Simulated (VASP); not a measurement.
Input:

```
CoSi
1.0
    4.42726     0.00000     0.00000
    0.00000     4.42726     0.00000
    0.00000     0.00000     4.42726
Co Si
4 4
Direct
  0.85509   0.64491   0.35509
  0.35509   0.85509   0.64491
  0.14491   0.14491   0.14491
  0.64491   0.35509   0.85509
  0.15678   0.34322   0.65678
  0.65678   0.15678   0.34322
  0.84322   0.84322   0.84322
  0.34322   0.65678   0.15678
```

Method: PBE GGA, VASP's PBE PAW potentials (set 64) (plane waves; VASP 6.6.1). Run with 480 eV cut-off, 10×10×10 Γ-centred mesh, first-order Methfessel-Paxton smearing of 0.10 eV, potentials Co Si.

Each row applies one change to this cell, which was relaxed at other settings and keeps the small stress of the first row; at a fixed cut-off the stress holds a Pulay part, so it need not integrate to ΔE exactly. Stress is in GPa, positive when the cell is compressed. In the strained rows the ions were relaxed until the forces fell below 0.005 eV/Å, so the largest force there is only what the relaxation left over.

| change | ΔE (meV/atom) | σxx | σyy | σzz | largest shear component, with its sign (GPa) | largest force (eV/Å) |
|---|---|---|---|---|---|---|
| none | 0.0 | 0.39 | 0.39 | 0.39 | 0.00 | 0.016 |
| isotropic strain of +0.5 % with the ions relaxed | 1.2 | -2.83 | -2.83 | -2.83 | 0.00 | 0.002 |
| isotropic strain of -0.5 % with the ions relaxed | 2.1 | 3.82 | 3.82 | 3.82 | 0.00 | 0.001 |
| isotropic strain of +1.0 % with the ions relaxed | 5.7 | -5.77 | -5.77 | -5.77 | 0.00 | 0.001 |
| isotropic strain of -1.0 % with the ions relaxed | 7.8 | 7.55 | 7.55 | 7.55 | 0.00 | 0.002 |
| isotropic strain of +1.5 % with the ions relaxed | 13.1 | -8.47 | -8.47 | -8.47 | 0.00 | 0.001 |
| isotropic strain of -1.5 % with the ions relaxed | 17.3 | 11.56 | 11.56 | 11.56 | 0.00 | 0.003 |
| isotropic strain of +2.0 % with the ions relaxed | (withheld) | (withheld) | (withheld) | (withheld) | 0.00 | 0.002 |
| isotropic strain of -2.0 % with the ions relaxed | 30.7 | 15.87 | 15.87 | 15.87 | 0.00 | 0.004 |
| isotropic strain of +2.5 % with the ions relaxed | (withheld) | (withheld) | (withheld) | (withheld) | 0.00 | 0.005 |
| isotropic strain of -2.5 % with the ions relaxed | 48.3 | 20.51 | 20.51 | 20.51 | 0.00 | 0.004 |
| isotropic strain of +3.0 % with the ions relaxed | 51.2 | -15.18 | -15.18 | -15.18 | 0.00 | 0.002 |
| isotropic strain of -3.0 % with the ions relaxed | 70.4 | 25.48 | 25.48 | 25.48 | 0.00 | 0.004 |

Task: Complete the blanks.

Result: 
- isotropic strain of +2.0 % with the ions relaxed, ΔE (meV/atom): 23.3
- isotropic strain of +2.0 % with the ions relaxed, σxx: -10.95
- isotropic strain of +2.0 % with the ions relaxed, σyy: -10.95
- isotropic strain of +2.0 % with the ions relaxed, σzz: -10.95
- isotropic strain of +2.5 % with the ions relaxed, ΔE (meV/atom): 36.0
- isotropic strain of +2.5 % with the ions relaxed, σxx: -13.19
- isotropic strain of +2.5 % with the ions relaxed, σyy: -13.19
- isotropic strain of +2.5 % with the ions relaxed, σzz: -13.19

Failed runs are left out, and for metals the shear rows, which the mesh's noise covers.

The compound is CoSi in the B20 structure. The run is not spin-polarised, so no magnetic state was tried.
